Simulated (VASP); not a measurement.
Calculation: r2SCAN meta-GGA, VASP's PBE PAW potentials (set 64) (plane waves; VASP 6.6.1).

VASP input:

KPOINTS:
```
Regular mesh
0
G
  11 11 11
```

**POSCAR**
```
InN
1
   -0.0000000000     2.5020909443     2.5020909443
    2.5020909443     0.0000000000     2.5020909443
    2.5020909443     2.5020909443    -0.0000000000
In N
1 1
Direct
  0.0000000000   0.0000000000   0.0000000000
  0.2500000000   0.2500000000   0.2500000000
```

**INCAR**
```
SYSTEM = InN
PREC = Accurate
ENCUT = 520
EDIFF = 1E-6
NELM = 100
ALGO = Normal
LREAL = .FALSE.
LASPH = .TRUE.
ISMEAR = 1
SIGMA = 0.1
METAGGA = R2SCAN
LMIXTAU = .TRUE.
LMAXMIX = 4
LWAVE = .FALSE.
LCHARG = .FALSE.
IBRION = 2
ISIF = 3
NSW = 60
EDIFFG = -0.01
```

POTCAR, in this order: In_d N (PBE.64 set). Program: vasp_std.

Unless said otherwise, spin-orbit coupling is left out, though it shifts the bands of the heavy elements here.

Task: Predict the energy per atom (σ→0), band gap (on the k-mesh).

Result: 
```
Property                                                     Value
------------------------  ----------------------------------------
energy per atom (σ→0)                              -15.958 eV/atom
band gap (on the k-mesh)  none (metal, semimetal or under 0.01 eV)
```

File OSZICAR:
```
...
DAV:  14    -0.319153670689E+02   -0.17818E-03   -0.21694E-04  1498   0.199E-01    0.245E-02
DAV:  15    -0.319155606796E+02   -0.19361E-03   -0.11563E-04  1476   0.215E-01    0.258E-02
DAV:  16    -0.319155895777E+02   -0.28898E-04   -0.76598E-06  1631   0.333E-02    0.241E-02
DAV:  17    -0.319155874024E+02    0.21753E-05   -0.33034E-07  1078   0.987E-03    0.232E-02
DAV:  18    -0.319155899430E+02   -0.25407E-05   -0.11765E-06  1092   0.159E-02    0.150E-02
DAV:  19    -0.319155976920E+02   -0.77490E-05   -0.37213E-06  1476   0.250E-02    0.508E-03
DAV:  20    -0.319155978294E+02   -0.13738E-06   -0.61369E-07   843   0.929E-03
   1 F= -.31915598E+02 E0= -.31915641E+02  d E =-.319156E+02
```

The compound is InN in the zinc blende structure, a metastable form; wurtzite is the usual one. It was relaxed first. The start is the result of an earlier pass.
